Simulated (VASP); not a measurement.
Input:

```xyz
6
Lattice="-2.5296 2.5296 8.9255 2.5296 -2.5296 8.9255 2.5296 2.5296 -8.9255" Properties=species:S:1:pos:R:3 pbc="T T T"
Sr     2.5296     0.0000     0.0000
Sr     0.0000     2.5296     0.0000
Sr     0.0000     0.0000     5.7464
Sr     0.0000     0.0000    12.1046
Sb     0.0000     0.0000     2.4040
Sb     0.0000     0.0000    15.4470
```

These are PBEsol GGA, VASP's PBE PAW potentials (set 64) (plane waves; VASP 6.6.1) values and carry that method's errors. Numerical set-up: 300 eV cut-off, 4×4×4 Γ-centred mesh, Fermi-Dirac smearing of 0.10 eV, potentials Sr_sv Sb.

At this cut-off the stress carries a Pulay error, which pulls relaxed volumes low. Energy and stress use the plane-wave basis of the starting cell.

**Question.** The ions, cell shape and volume are relaxed. Give the cell that the relaxation ends in.

**Answer.** 
```xyz
6
Lattice="-2.4839 2.4839 8.8038 2.4839 -2.4839 8.8038 2.4839 2.4839 -8.8038" Properties=species:S:1:pos:R:3 pbc="T T T"
Sr     2.4839     0.0000     0.0000
Sr     0.0000     2.4839     0.0000
Sr     0.0000     0.0000     5.6654
Sr     0.0000     0.0000    11.9422
Sb     2.4839     2.4839    -6.4378
Sb     0.0000     0.0000    15.2417
```
Space group I4/mmm (139), at a tolerance of 0.03 Å.

**Question.** How do energy and volume change from the first to the last step?

**Answer.** The energy (σ→0) changes by -7.9 meV/atom and the volume by -4.9 %, in 9 ionic steps.

```csv
step,E(σ→0) (eV),max force (eV/Å),pressure (GPa),volume (Å³)
1,-21.7057,0.069,-1.38,228.46
2,-21.7527,0.018,0.00,217.77
3,-21.7527,0.018,0.00,217.83
4,-21.7527,0.020,-0.04,218.04
5,-21.7534,0.011,-0.04,217.80
6,-21.7533,0.013,-0.03,217.61
7,-21.7533,0.011,0.01,217.35
8,-21.7533,0.010,0.01,217.32
9,-21.7532,0.010,0.01,217.27
```

The structure comes from a computed database's Sr2Sb entry; how it stands against other phases isn't given here. This run relaxes it. Symmetry was kept, so distortions that lower it aren't found. The k-mesh is coarse (spacing up to 0.45 per Å, 2π included), so the numbers may not be converged in it. The run is one of a series of settings (EDIFFG = -0.01, IBRION = 2, ISIF = 3, NSW = 50 against the base run), some of them coarse on purpose.
